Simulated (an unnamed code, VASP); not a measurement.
# ZnSe in two plane-wave programs, part 2 of 2

Wanted: the spread between two codes on one cell, functional and k mesh. The cell is generated by rule, not measured, and may not be a known phase. Of the first pair: The structure shown is the start of the unnamed-code relaxation below; VASP solves that cell, so the two are compared at the walk's first step.

VASP 6.6.1 and the unnamed code.

So far: The starting structure; the unnamed code: relaxation, PBE; VASP: single point, PBE, start cell, pair 1.

### Step 3. VASP: single point, PBE, start cell, pair 1 (continued)

Level of this step: PBE; plane waves and PAW (Zn, Se); invented cell (VASP).

Numbers of over 12 decimals in the logs are rounded to 6 here.

Parts of OUTCAR (step 3):

```text
ion  position               nearest neighbor table
   1  0.000  0.000  0.000-   6 2.46   6 2.46   6 2.46   4 2.51
   2  0.333  0.667  0.333-   4 2.46   4 2.46   4 2.46   5 2.51
   3  0.667  0.333  0.667-   5 2.46   5 2.46   5 2.46   6 2.51
   4  0.000  0.000  0.250-   2 2.46   2 2.46   2 2.46   1 2.51
   5  0.333  0.667  0.583-   3 2.46   3 2.46   3 2.46   2 2.51
   6  0.667  0.333  0.917-   1 2.46   1 2.46   1 2.46   3 2.51

  LATTYP: Found a hexagonal cell.
 ALAT       =     4.0020000000
 C/A-ratio  =     2.5085834583

 Subroutine GETGRP returns: Found  6 space group operations
 (whereof  6 operations were pure point group operations)

The static configuration has the point symmetry C_3v.

 Found     35 irreducible k-points:

   k-points           NKPTS =     35   k-points in BZ     NKDIM =     35   number of bands    NBANDS=     33

   dimension x,y,z NGX =    28 NGY =   28 NGZ =   70
   dimension x,y,z NGXF=    56 NGYF=   56 NGZF=  140

   ENCUT  =  400.0 eV  29.40 Ry    5.42 a.u.   6.53  6.53 16.37*2*pi/ulx,y,z

   NELECT =      54.0000    total number of electrons

 k-points in reciprocal lattice and weights: Automatic mesh
   0.00000000  0.00000000  0.00000000       0.004
   0.12500000 -0.00000000  0.00000000       0.023
   0.25000000 -0.00000000  0.00000000       0.023
   0.37500000 -0.00000000  0.00000000       0.023
   0.50000000 -0.00000000  0.00000000       0.012
   0.12500000  0.12500000  0.00000000       0.023
   0.25000000  0.12500000  0.00000000       0.047
   0.37500000  0.12500000  0.00000000       0.047
   0.25000000  0.25000000  0.00000000       0.023
[...]
0.25000000  0.25000000  0.50000000       0.023
   0.37500000  0.25000000  0.50000000       0.023

 average (electrostatic) potential at core
       1 -37.2123       2 -37.2124       3 -37.2124       4 -56.0973       5 -56.0973
       6 -56.0973

 E-fermi :   2.0655

 k-point     1 :       0.0000    0.0000    0.0000
  band No.  band energies     occupation
    ...
     23       0.8684      2.00000
     24       0.8684      2.00000
     25       1.3843      2.00000
     26       1.4759      2.00000
     27       1.4759      2.00000
     28       2.6551      0.00000
     29       4.1968      0.00000
     30       4.1968      0.00000
     31       7.0578      0.00000
     32       7.3583      0.00000
    ...

 k-point     2 :       0.1250   -0.0000    0.0000
  band No.  band energies     occupation
    ...
     23       0.3157      2.00000
     24       0.4989      2.00000
     25       0.8723      2.00000
     26       1.2652      2.00000
     27       1.2673      2.00000
     28       3.6121      0.00000
     29       4.9512      0.00000
     30       4.9652      0.00000
     31       7.0056      0.00000
     32       7.2193      0.00000
    ...

 k-point     3 :       0.2500   -0.0000    0.0000
  band No.  band energies     occupation
    ...
     23      -0.5532      2.00000
     24      -0.0224      2.00000
     25       0.6022      2.00000
     26       0.8187      2.00000
     27       0.8915      2.00000
     28       4.4282      0.00000
     29       5.2973      0.00000
     30       5.6034      0.00000
     31       6.1865      0.00000
     32       6.8324      0.00000
    ...

  Total        1.5155116      1.5155119     -0.6928492     -0.0000000      0.0000000     -0.0000000
  in kB       17.4373055     17.4373089     -7.9718447     -0.0000000      0.0000000     -0.0000000
  external PRESSURE =       8.9675899 kB  Pullay stress =       0.0000000 kB

  energy-cutoff  :      400.00
  volume of cell :      139.25
      direct lattice vectors                 reciprocal lattice vectors
     4.002000000  0.000000000  0.000000000     0.249875062  0.144265421  0.000000000
    -2.001000000  3.465834000  0.000000000     0.000000000  0.288530841  0.000000000
     0.000000000  0.000000000 10.039351000     0.000000000  0.000000000  0.099608032

 POSITION                                       TOTAL-FORCE (eV/Angst)
 -----------------------------------------------------------------------------------
      0.00000      0.00000      0.00000         0.000000     -0.000000      0.128726
     -0.00000      2.31056      3.34645        -0.000000      0.000000      0.128726
      2.00100      1.15528      6.69290         0.000000     -0.000000      0.128726
      0.00000      0.00000      2.50984         0.000000      0.000000     -0.128726
     -0.00000      2.31056      5.85629         0.000000     -0.000000     -0.128726
      2.00100      1.15528      9.20274         0.000000      0.000000     -0.128726
 -----------------------------------------------------------------------------------
    total drift:                               -0.000001     -0.000019     -0.000532

  FREE ENERGIE OF THE ION-ELECTRON SYSTEM (eV)
  ---------------------------------------------------
  free  energy   TOTEN  =       -18.0684189188 eV

  energy  without entropy=      -18.0684189188  energy(sigma->0) =      -18.06841892

 total charge
# of ion       s       p       d       tot
------------------------------------------
    1        0.530   0.432   9.783  10.746
    2        0.530   0.432   9.783  10.746
    3        0.530   0.432   9.783  10.746
    4        1.438   2.418   0.029   3.884
    5        1.438   2.418   0.029   3.884
    6        1.438   2.418   0.029   3.884
--------------------------------------------------
tot          5.904   8.550  29.435  43.889

[... 3 further parts left out ...]
```

The run ends at a pressure of 0.90 GPa, with forces up to 0.13 eV/Å.

### Step 4. Side by side

Known differences besides the potentials themselves: fixed occupations in the unnamed code, narrow Gaussian smearing in VASP; the data sets hold 84 valence electrons in the unnamed code (on its default PAW (the set named soft_2) files) and 54 in VASP; the cutoff is 420 eV in the unnamed code and 400 eV in VASP. Total energies have different zeros and are not compared.

Forces (eV/Å; atoms numbered as in POSCAR):

| atom | unnamed code x, y, z | VASP x, y, z |
| --- | --- | --- |
| Zn1 | 0.000, 0.000, 0.125 | 0.000, 0.000, 0.129 |
| Zn2 | 0.000, 0.000, 0.125 | 0.000, 0.000, 0.129 |
| Zn3 | 0.000, 0.000, 0.125 | 0.000, 0.000, 0.129 |
| Se4 | 0.000, 0.000, -0.125 | 0.000, 0.000, -0.129 |
| Se5 | 0.000, 0.000, -0.125 | 0.000, 0.000, -0.129 |
| Se6 | 0.000, 0.000, -0.125 | 0.000, 0.000, -0.129 |

The forces differ by 2.4 meV/Å r.m.s., which is 3.2 % of the r.m.s. force of 0.074 eV/Å (both taken over all components).

### Step 5. The unnamed code: relaxation, PBE

This run makes the geometry at which the two programs are then compared. The cell compared in this pair holds 138.83 Å³, against 139.25 Å³ for the pair before.

The structure compared here is the end of the unnamed-code relaxation.

This is the run of step 2 again, met here at its other cell.

### Step 6. VASP: single point, PBE, cell relaxed in part, pair 2

The same cell, functional and mesh now go to VASP, with its own data sets.

The input, INCAR:

```
SYSTEM = ZnSe
PREC = Accurate
ENCUT = 500
EDIFF = 1E-06
NELM = 120
ISMEAR = 0
SIGMA = 0.01
LREAL = .FALSE.
ALGO = Normal
GGA = PE
NBANDS = 33
LORBIT = 11
LWAVE = .FALSE.
LCHARG = .FALSE.
ISIF = 2
LASPH = .TRUE.
GGA_COMPAT = .FALSE.
EFERMI = MIDGAP
KPAR = 2
```

The input, POSCAR:

```
ZnSe
1.0
    4.0020000000      0.0000000000      0.0000000000
   -2.0010000000      3.4658336659      0.0000000000
    0.0000000000      0.0000000000     10.0092352352
Zn Se
3 3
Direct
    0.0000000000      1.0000000000      0.0012159024
    0.3333333333      0.6666666667      0.3345492357
    0.6666666667      0.3333333333      0.6678825690
    0.0000000000      1.0000000000      0.2487840976
    0.3333333333      0.6666666667      0.5821174310
    0.6666666667      0.3333333333      0.9154507643
```

The input, KPOINTS:

```
Automatic mesh
0
Gamma
8 8 4
0 0 0
```

Potentials, in the order of the species: Zn and Se (PBE family, release 64).

The run is started by

```bash
mpirun -np 2 vasp_std
```

What it wrote:

```text
[... set-up lines as in an earlier step ...]
 entering main loop
       N       E                     dE             d eps       ncg     rms          rms(c)
DAV:   1     0.378983803157E+03    0.37898E+03   -0.24873E+04  2310   0.182E+03
DAV:   2     0.218574002210E+02   -0.35713E+03   -0.34823E+03  2375   0.391E+02
DAV:   3    -0.178776130083E+02   -0.39735E+02   -0.39384E+02  2748   0.129E+02
DAV:   4    -0.189354203719E+02   -0.10578E+01   -0.10560E+01  2621   0.207E+01
[...]
DAV:  12    -0.180772050141E+02   -0.82843E-05   -0.28776E-05  3070   0.888E-02    0.675E-03
DAV:  13    -0.180772083725E+02   -0.33584E-05   -0.12239E-05  2473   0.273E-02    0.338E-03
DAV:  14    -0.180772079263E+02    0.44620E-06   -0.11309E-06  1988   0.772E-03
   1 F= -.18077208E+02 E0= -.18077208E+02  d E =0.000000E+00
```

Parts of OUTCAR (step 6):

```text
  Total        1.5376009      1.5376009      0.1707523      0.0000000      0.0000000      0.0000000
  in kB       17.7446938     17.7446938      1.9705676      0.0000000      0.0000000      0.0000000
  external PRESSURE =      12.4866517 kB  Pullay stress =       0.0000000 kB

 POSITION                                       TOTAL-FORCE (eV/Angst)
 -----------------------------------------------------------------------------------
      0.00000      0.00000      0.01217        -0.000000     -0.000000     -0.005551
     -0.00000      2.31056      3.34858        -0.000000     -0.000000     -0.005551
      2.00100      1.15528      6.68499        -0.000000      0.000000     -0.005551
      0.00000      0.00000      2.49014         0.000000     -0.000000      0.005551
     -0.00000      2.31056      5.82655        -0.000000      0.000000      0.005551
      2.00100      1.15528      9.16296         0.000000     -0.000000      0.005551
 -----------------------------------------------------------------------------------
    total drift:                                0.000000     -0.000000     -0.000466

  FREE ENERGIE OF THE ION-ELECTRON SYSTEM (eV)
  ---------------------------------------------------
  free  energy   TOTEN  =       -18.0772079263 eV

  energy  without entropy=      -18.0772079263  energy(sigma->0) =      -18.07720793

[... 1 part as in an earlier step ...]

[... 2 further parts left out ...]
[key lines of the parts left out:]
E-fermi :   2.1011
```

The run ends at a pressure of 1.25 GPa, with forces up to 0.0056 eV/Å.

### Step 7. Comparison

What differs besides the data sets and the points named for the pairs above, as far as they apply: the data sets hold 84 valence electrons in the unnamed code (on its default PAW (the set named soft_2) files) and 54 in VASP; the cutoff is 420 eV in the unnamed code and 500 eV in VASP; the unnamed code's pressure holds a Pulay correction, VASP's none. Total energies have different zeros and are not compared.

Compared:

| quantity | unnamed code | VASP | difference |
| --- | --- | --- | --- |
| pressure (GPa) | 1.04 | 1.25 | -0.21 |
| gap on the k mesh (eV) | 1.174 | 1.176 | -0.001 |

A gap on the mesh is an upper bound, since the band edges may lie between its points.

### Step 8. What came out

```yaml
r_m_s_force_difference_single_point_pbe_start_cell_pair_1: 2.4 meV/Å
difference_in_gap_on_the_k_mesh_single_point_pbe_cell_relaxed_in_part_pair_2: -0.0013 eV
```

In words: The r.m.s. force difference is 2.4 meV/Å (single point, PBE, start cell, pair 1), within the 12 meV/Å picked in this series as the mark of a large difference. The data sets hold unlike numbers of valence electrons (84 in the unnamed code and 54 in VASP), so part of the differences may come from the potentials. Such differences can come from data sets, numerical settings and the points named under the comparisons, not from the functional's error against experiment.

[Lines on the potential files, build, host, timing and source positions are cut from VASP's logs without a mark.]

[Logs are printed without paths, hosts, clocks, repeated set-up lines and the standing remarks that a program may print on its own settings, such as how far it seeks lower states.]

[Hosts, paths, dates, database ids (printed as entryN), source tags and the programs' standing remarks are cut or masked in the printed files.]

[VASP runs that did not converge can be left out without a line of their own.]
